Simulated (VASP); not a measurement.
VASP runs on CoSn (space group P6/mmm) share one base input (PBE GGA, plane waves, VASP's PBE PAW potentials (set 64)) and change the settings named in each case.

POSCAR:
```
CoSn
1
    5.2476140000     0.0000000000     0.0000000000
   -2.6238070000     4.5445670000     0.0000000000
    0.0000000000     0.0000000000     4.1888460000
Co Sn
3 3
Direct
  0.0000000000   0.5000000000   0.0000000000
  0.5000000000   0.0000000000   0.0000000000
  0.5000000000   0.5000000000   0.0000000000
  0.6666670000   0.3333330000   0.5000000000
  0.3333330000   0.6666670000   0.5000000000
  0.0000000000   0.0000000000   0.0000000000
```

File KPOINTS:
```
Automatic mesh
0
Gamma
6 6 7
0 0 0
```

### INCAR
```
ALGO  =  Normal
EDIFF  =  1E-6
ENCUT  =  300
GGA  =  PE
ISIF  =  2
ISMEAR  =  -1
LASPH  =  .TRUE.
LCHARG  =  .FALSE.
LMAXMIX  =  4
LREAL  =  .FALSE.
LWAVE  =  .FALSE.
NELM  =  100
PREC  =  Accurate
SIGMA  =  0.1
SYSTEM  =  CoSn
```

POTCAR, in this order: Co Sn_d (PBE.64 set). Program: vasp_std.

| change | E(σ→0) (eV/atom) | pressure (GPa) | −TS (eV) |
|---|---|---|---|
| base run | -5.5359 | 3.60 | -0.1301 |
| GGA = PS | -6.1606 | -2.41 | -0.1337 |
| GGA_COMPAT = .FALSE., LNONCOLLINEAR = .TRUE., LSORBIT = .TRUE., MAGMOM = 0.0 0.0 0.0 0.0 0.0 0.0 0.0 0.0 0.0 0.0 0.0 0.0 0.0 0.0 0.0 0.0 0.0 0.0, program vasp_ncl | -5.5659 | 3.62 | -0.1315 |
| KPOINTS 1×1×1 Γ-centred mesh | -5.1166 | 8.55 | -0.1639 |
 Energies of different potentials or functionals have different zeros.  Unless said otherwise, spin-orbit coupling is left out, though it shifts the bands of the heavy elements here. At 300 eV the pressure can carry a Pulay error.

Left out are runs that ran out of time, are held back, or changed the cell or the kind of run, fixed moments of cells without a moment, rows past the twelfth, gaps on odd meshes, pressures of charged cells and columns that move by less than the noise.

The structure comes from a computed database's CoSn entry; how it stands against other phases isn't given here. The cell was not relaxed at this level, its lattice was scaled by up to 2.5 %.
